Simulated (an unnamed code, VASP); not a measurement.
# One calculation of NaGeSe, two programs

```
CELL_PARAMETERS angstrom
4.33100 0.00000 0.00000
0.00000 4.33100 0.00000
0.00000 0.00000 6.97147
ATOMIC_POSITIONS crystal
Ge 0.00000 0.50000 0.64930
Ge 0.50000 0.00000 0.35070
Na 0.00000 0.00000 0.00000
Na 0.50000 0.50000 0.00000
Se 0.00000 0.50000 0.20560
Se 0.50000 0.00000 0.79440
```

The cell was built by a generator and needn't be a form met in nature.

Alike in both runs: task relaxation of cell and atoms; functional r2SCAN; k mesh 4 × 4 × 3; no spin polarisation.

|  | VASP | unnamed code |
| --- | --- | --- |
| version | VASP 6.6.1 | unnamed code |
| potentials or method | VASP PAW PBE potentials, release 64 (Ge_d, Na_pv, Se) | PAW plane waves |
| plane-wave cutoff (eV) | 600 | 500 |
| occupations | fermi-dirac, width 0.1 eV | fermi-dirac |
| valence electrons in the cell | 54 | 78 |

VASP gave:

| Property | Result |
| --- | --- |
| gap on the k mesh at the Fermi level, each at its own relaxed structure (eV) | none |
| relaxed volume (Å³/atom) | 22.12 |
| relaxed cell length with the largest relative difference (Å) | 6.990 |
| energy change over the relaxation (meV/atom) | -251 |

What did the unnamed code give for the same quantities?

gap on the k mesh at the Fermi level, each at its own relaxed structure (eV): none; relaxed volume (Å³/atom): 22.21; relaxed cell length with the largest relative difference (Å): 7.019; energy change over the relaxation (meV/atom): -256.

A gap of «none» marks a metal or a gap that the smearing closes. The two sets of potentials don't hold the same shells in valence.

Caveats: the k mesh is coarse (spacing up to 0.36 Å⁻¹), so the values aren't converged; the PAW data sets were made with another functional, which shifts forces and pressure a little (VASP).
